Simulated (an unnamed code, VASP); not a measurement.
## Cross-check of ScAs between VASP and the unnamed code

Aim: how closely do two programs agree when they are given the same cell, functional and k mesh? The cell is generated by rule, not measured, and may not be a known phase. The cell is taken from a series of runs on this material, whose earlier steps may have relaxed, scaled, displaced or heated it; both programs get it as it stands.

Main program and level: unnamed code; plane waves, with VASP 6.6.1 beside it; PBE.

The structure was built from a prototype and need not be the compound's stable phase.

### 1. The starting structure

The structure is cubic, space group Pm-3m (No. 221). Conventional cell: a = 3.390 Å, b = 3.390 Å, c = 3.390 Å, α = 90.00°, β = 90.00°, γ = 90.00°. Nearest to Sc lie 8 As at 2.94 Å. Nearest to As lie 8 Sc at 2.94 Å. Farther neighbours are not listed.

As a file:

```cif
data_structure
_symmetry_space_group_name_H-M 'Pm-3m'
_symmetry_Int_Tables_number 221
_cell_length_a 3.3902
_cell_length_b 3.3902
_cell_length_c 3.3902
_cell_angle_alpha 90.000
_cell_angle_beta 90.000
_cell_angle_gamma 90.000
_cell_volume 38.97
loop_
_atom_site_label
_atom_site_type_symbol
_atom_site_symmetry_multiplicity
_atom_site_Wyckoff_symbol
_atom_site_fract_x
_atom_site_fract_y
_atom_site_fract_z
_atom_site_occupancy
Sc1 Sc 1 a 0.00000 0.00000 0.00000 1
As1 As 1 b 0.50000 0.50000 0.50000 1
```

### 2. The unnamed code: relaxation of cell and atoms, PBE

The unnamed code runs on its PAW soft_1 files.

The relaxed volume is the usual yardstick between codes: in a stiff, nearly cubic crystal its relative difference is about their pressure difference at one cell divided by the bulk modulus.

The input, input.yaml:

```yaml
crystal:
  lattice:
    - [3.3902362257, 0.0, 0.0]
    - [0.0, 3.3902362257, 0.0]
    - [0.0, 0.0, 3.3902362257]
  atoms:
    - { symbol: Sc, position: [0.0, 0.0, 0.0] }
    - { symbol: As, position: [0.5, 0.5, 0.5] }
kpoints:
  mp_grid: { grid: [12, 12, 12] }
hamiltonian:
  xc: pbe
  pseudopotentials: { kind: paw, paw: { folder: soft_1 } }
scf:
  occupations: { method: methfessel_paxton, width: 0.2 }
output:
  forces: true
  stress: true
  eigenvalues: true
relax:
  adjacent_minimum: "off"
  f_tol: 0.001
  max_steps: 60
  cell: { stress_tol: 0.01 }
```

Launch:

```sh
$ dft run input.yaml --threads 4 --pin off --max-ram 10240MiB --backend cpu --events-out ev --progress --plain --runs-dir out
```

Numbers of over 12 decimals in the logs are rounded to 6 here.

Log:

```text
Engine: dft, aarch64-unknown-linux-gnu
Pseudopotentials: kind: paw
Pseudopotential: Sc, paw, valence charge 11, recommended cutoff 420 eV (normal), soft_1/Sc.paw
Pseudopotential: As, paw, valence charge 15, recommended cutoff 420 eV (normal), soft_1/As.paw
Functional definition: PBE
  parameter kappa = 0.804
  parameter beta = 0.066725
  exchange = pbe_x(kappa = kappa, mu = beta*pi^2/3)
  correlation = pbe_c(beta = beta)
Crystal: 2 atoms, lattice volume = 38.966 Å³
Basis set: ecut = 420 eV, 751 PW (Γ), exchange–correlation on 48×48×48 points (8 copies of the dense FFT grid, shifted against one another)
Bands: 17, of which v1, the nominal top of the filled ones, is band 13 counted from 1 (12 counted from 0)
Symmetry: 48 space group operations
Space group: Pm-3m (ITA 221), of the structure as read, at distance tolerance 3.4e-5 Å
k-points: 84 of 1728
Non-local potential: Sc, projectors of the file, l = 0: 3, l = 1: 2, l = 2: 3, l = 3: 1
Non-local potential: As, projectors of the file, l = 0: 2, l = 1: 2, l = 2: 3, l = 3: 1
PAW form: soft (Blöchl's): semilocal exchange-correlation on the pseudo side does not see the compensation charge
PAW one-centre angular grid: Sc, 590 points (default); XC on 64 Gauss nodes
PAW one-centre angular grid: As, 590 points (default); XC on 64 Gauss nodes
Initial density: superposition of atomic densities (chi_scale 0.1, normalization cell, long waves kept (reshape's long-wave potential 0.00 eV rms))
Initial wavefunctions: pseudopotential atomic-orbital guess
Functional: x = pbe(κ = 0.804, μ = 0.219515), c = pbe(β = 0.066725)
SCF iter   1: F=—  HF=-6994.049142 eV  |F-HF|=—  |Δ(HF+E_count)|=         —  Δρ=4.68e-2  dr2=1.43e0  ethr=3.10e-3  ⟨swp⟩=5.0  Hψ=5850  notcnv=0
preconditioner: auto → none  [metal: Δε(μ)=0.005 eV  Ē_g=5.938 eV  σ=0.200 eV  W_gap=0.02  n_scr=6 (ndim 8)  ℏωp=16.8 eV  f_vac=0.000  D(μ)=3.20/eV (n_scr^D=32)  sad-step TF]
SCF iter   2: F=—  HF=-6993.856429 eV  |F-HF|=—  |Δ(HF+E_count)|=   1.93e-1  S|Δr|=    0.00e0  Δρ=2.90e-2  dr2=5.68e-1  ethr=3.10e-3  ⟨swp⟩=2.0  Hψ=2354  notcnv=0
SCF iter   3: F=—  HF=-6993.742645 eV  |F-HF|=—  |Δ(HF+E_count)|=   1.14e-1  S|Δr|=    0.00e0  Δρ=2.91e-3  dr2=3.18e-3  ethr=2.18e-3  ⟨swp⟩=2.4  Hψ=2326  notcnv=0
SCF iter   4: F=—  HF=-6993.737831 eV  |F-HF|=—  |Δ(HF+E_count)|=   4.81e-3  S|Δr|=    0.00e0  Δρ=1.38e-3  dr2=4.96e-4  ethr=1.22e-5  ⟨swp⟩=2.0  Hψ=2636  notcnv=0
SCF iter   5: F=—  HF=-6993.738358 eV  |F-HF|=—  |Δ(HF+E_count)|=   5.26e-4  S|Δr|=    0.00e0  Δρ=5.05e-4  dr2=8.42e-5  ethr=1.91e-6  ⟨swp⟩=3.0  Hψ=2838  notcnv=0
SCF iter   6: F=—  HF=-6993.738273 eV  |F-HF|=—  |Δ(HF+E_count)|=   8.47e-5  S|Δr|=    0.00e0  Δρ=1.02e-4  dr2=2.69e-6  ethr=3.24e-7  ⟨swp⟩=2.0  Hψ=2540  notcnv=0
SCF iter   7: F=-6993.738272 eV  HF=-6993.738272 eV  |F-HF|=3.59e-9  |Δ(HF+E_count)|=   5.16e-7  S|Δr|=    0.00e0  Δρ=8.42e-6  dr2=1.70e-8  ethr=3.85e-10  ⟨swp⟩=2.4  Hψ=5692  notcnv=0
the search or the solves at the SCF's close seem to have found levels that the self-consistency loop had missed (the run counts 1). By its estimate they hold under 1e-12 electrons; where the run keeps them, the occupations were computed again with them
SCF 1 converged in 7 iterations: F = -6993.738272 eV  dr2 = 1.70e-8
  greatest PAW one-centre occupation: 0.999 electrons in one spin orbital (limit 2), on the As atom at site 1 (counted from 0), in its partial waves of l = 2
relax step   1: F+E_penalty+E_count = -6993.73827234 eV  Δ(F+E_penalty+E_count) = +0.000e0 eV  max|allowed force component| = 1.236e-29 eV/Å  Δτ_max = 0.0000 Å  P = -0.010 GPa  Ω = 38.966 Å³  (7 SCF iters, dr2 threshold 1.00e-7 eV, accepted)
Initial density: handed on by an earlier stage of this run
Initial wavefunctions: pseudopotential atomic-orbital guess (no wavefunctions were taken with the density)
iter 1 solved again at ethr=2.00e-8 eV; its pass at ethr=3.10e-3 eV (dr2=5.20e-6 eV) is discarded
SCF iter   1: F=—  HF=-6993.738317 eV  |F-HF|=—  |Δ(HF+E_count)|=         —  Δρ=8.67e-6  dr2=1.87e-8  ethr=2.00e-8  ⟨swp⟩=2.9  Hψ=9744  notcnv=0
preconditioner: auto → none  [metal: Δε(μ)=0.032 eV  Ē_g=6.451 eV  σ=0.200 eV  W_gap=0.14  n_scr=6 (ndim 8)  ℏωp=16.8 eV  f_vac=0.000  D(μ)=1.79/eV (n_scr^D=18)]
SCF iter   2: F=—  HF=-6993.738272 eV  |F-HF|=—  |Δ(HF+E_count)|=   4.46e-5  S|Δr|=    0.00e0  Δρ=3.80e-6  dr2=2.58e-9  ethr=7.18e-11  ⟨swp⟩=2.3  Hψ=2581  notcnv=0
SCF iter   3: F=—  HF=-6993.738272 eV  |F-HF|=—  |Δ(HF+E_count)|=  9.60e-10  S|Δr|=    0.00e0  Δρ=8.35e-7  dr2=2.41e-10  ethr=9.94e-12  ⟨swp⟩=2.3  Hψ=1738  notcnv=0
SCF iter   4: F=—  HF=-6993.738272 eV  |F-HF|=—  |Δ(HF+E_count)|=  5.00e-11  S|Δr|=    0.00e0  Δρ=1.78e-7  dr2=7.48e-12  ethr=9.25e-13 (applied; sched 1.00e-12)  ⟨swp⟩=2.1  Hψ=1654  notcnv=0
SCF iter   5: F=—  HF=-6993.738272 eV  |F-HF|=—  |Δ(HF+E_count)|=  9.09e-13  S|Δr|=    0.00e0  Δρ=3.65e-8  dr2=5.11e-13  ethr=1.00e-12  ⟨swp⟩=4.2  Hψ=5160  notcnv=0
SCF iter   6: F=-6993.738272 eV  HF=-6993.738272 eV  |F-HF|=9.09e-13  |Δ(HF+E_count)|=  9.09e-13  S|Δr|=    0.00e0  Δρ=8.23e-9  dr2=1.28e-14  ethr=1.00e-12  ⟨swp⟩=4.0  Hψ=4957  notcnv=0
SCF 2 converged in 6 iterations: F = -6993.738272 eV  dr2 = 1.28e-14
relax step   2: F+E_penalty+E_count = -6993.73827234 eV  Δ(F+E_penalty+E_count) = -4.999e-9 eV  max|allowed force component| = 1.367e-29 eV/Å  Δτ_max = 0.0000 Å  P = -0.010 GPa  Ω = 38.966 Å³  stress off target by 9.91e-3 GPa  SCF on the basis re-selected at this cell (its energy is not comparable with the rows above)  (6 SCF iters)
basis re-selected at this cell: Δ(F+E_penalty+E_count) = -4.999e-9 eV, ΔP = -0.000 GPa vs the last step (what re-selecting the basis moved, of the pressure what is left beyond the Pulay correction that the steps carried, after the strain that the cell walked since its last selection, with what the two solves' SCF thresholds leave and, on support functions, any second-order correction that the steps lacked; it is no m [...]
SCF converged after 6 iterations
Stability not checked: this state was not tested for a lower state beside it, because cold or Methfessel-Paxton smearing, or corrected tetrahedra, fill the levels in a way that the test cannot read (fill_not_monotonic; see scf.lower_state_search)
Free energy (F): -6993.738272 eV
Harris-Foulkes:  -6993.738272 eV  (|F-HF|=9.09e-13)
Internal energy: -6993.739837 eV  (E = F + TS)
E sigma→0 (E₀):  -6993.738664 eV
Entropy (-TS):   0.001565 eV (0.783 meV/atom)
Fermi energy:    11.942920 eV
--- Per-component energies (eV) ---
  E_band       = -347.852987
  E_kinetic    = 306.360574
  E_local      = -2544.623520  (includes V_loc(G=0)·N_el)
  E_nonlocal   = -250.652871
  E_hartree    = 1303.693460
  E_xc         = -157.453401
  E_vxc        = -180.915713  (∫ρ·V_xc dr)
  E_paw        = -3004.211865  (= ΣΔE_a)
  E_vpaw       = -285.408425  (= ΣTr[D̂ρ^β])
  E_aug_tail   = 0.000047  (compensation charges beyond the density's cutoff)
  E_ewald      = -2646.852261
  E_smearing   = 0.001565  (= −TS)
  E_closure    = -0.000000  (closes the sum)
  Σ components = -6993.738272   (vs F -6993.738272, Δ=0.00e0)
--- Forces (eV/Å), atoms counted from 1 ---
  atom   1  Sc    -0.00000000     0.00000000     0.00000000
  atom   2  As    -0.00000000     0.00000000    -0.00000000
  max |Σ_I F_I| component: 4.00e-29 eV/Å
--- Stress (GPa, compression-positive) ---
       -0.009910       0.000000       0.000000
        0.000000      -0.009910       0.000000
        0.000000       0.000000      -0.009910
  P = ⅓ Tr σ = -0.0099 GPa (-0.099 kbar)
--- Band table (eV; the first three rows and the last of 84) ---
  k-point 0: bands = [... 9 lower, -0.4392, 11.2674, 11.2674, 12.3125, 12.3125, 12.3125, 14.3139, 14.3139]
  k-point 1: bands = [... 9 lower, -0.3642, 10.6998, 11.3103, 12.1928, 12.1928, 12.4652, 14.3250, 14.4899]
  k-point 2: bands = [... 9 lower, -0.1469, 9.5309, 11.4324, 11.9256, 11.9256, 12.8491, 14.3555, 14.9295]
  k-point 83: bands = [... 9 lower, 3.2478, 7.7583, 7.7583, 7.7583, 15.0178, 15.0178, 15.0178, 15.2683]
--- Relaxed structure (1 steps of the walk, 1 accepted, 1 SCFs on fresh bases) ---
  F+E_penalty+E_count = -6993.73827234 eV   max|allowed force component| = 1.367e-29 eV/Å   (the final SCF, on the basis selected at the relaxed cell)
  cell:  # Å, volume = 38.9664 Å³
    - [3.3902362257, 0.0, 0.0]
    - [0.0, 3.3902362257, 0.0]
    - [0.0, 0.0, 3.3902362257]
  atoms:
    - { symbol: Sc, position: [0.0, 0.0, 0.0] }
    - { symbol: As, position: [0.500000, 0.500000, 0.500000] }
```

Elapsed: 1.6 s, on 4 threads of Arm Neoverse V2, shared host; peak memory 0.37 GiB.

(Continued in part 2 of 2.)

[Lines on the potential files, build, host, timing and source positions are cut from VASP's logs without a mark.]

[Logs are printed without paths, hosts, clocks, repeated set-up lines and the standing remarks that a program may print on its own settings, such as how far it seeks lower states.]

[Hosts, paths, dates, database ids (printed as entryN), source tags and the programs' standing remarks are cut or masked in the printed files.]

[VASP runs that did not converge can be left out without a line of their own.]
